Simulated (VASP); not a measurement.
LaSeI, 3 atoms in the cell. The cell holds a slab with vacuum, 3 atoms: a = 4.508 Å, b = 4.508 Å, c = 32.000 Å, α = 90.00°, β = 90.00°, γ = 120.00°. The cell was built by a generator and needn't be a form met in nature.

```yaml
Program: VASP 6.6.1
Task: single point
Functional: PBE
Dispersion: D3(BJ)
Potentials_or_basis: VASP PAW PBE potentials, release 64 (La, Se, I)
Cutoff: 520 eV
k_mesh: 6 × 6 × 1
Occupations: gaussian, width 0.02 eV
Spin: no spin polarisation
Dipole_correction: yes
Further_INCAR_settings: ALGO = Fast; EDIFF = 1e-06; NBANDS = 19
```

Potentials or basis: VASP PAW PBE potentials, release 64 (La, Se, I).

Run with:

```bash
$ cat potpaw_PBE.64/La/POTCAR potpaw_PBE.64/Se/POTCAR potpaw_PBE.64/I/POTCAR > POTCAR
$ mpirun -np 1 vasp_std > vasp.out
```

Hardware: 1 thread of Intel(R) Xeon(R) Platinum 8488C (Sapphire Rapids), with other jobs on the host.

Q: Estimate the wall time of this run.

A: It took 6.7 min on 1 thread of Intel(R) Xeon(R) Platinum 8488C (Sapphire Rapids), with other jobs on the host, peak memory 0.73 GiB. Counts: scf iterations 47, k points 7.
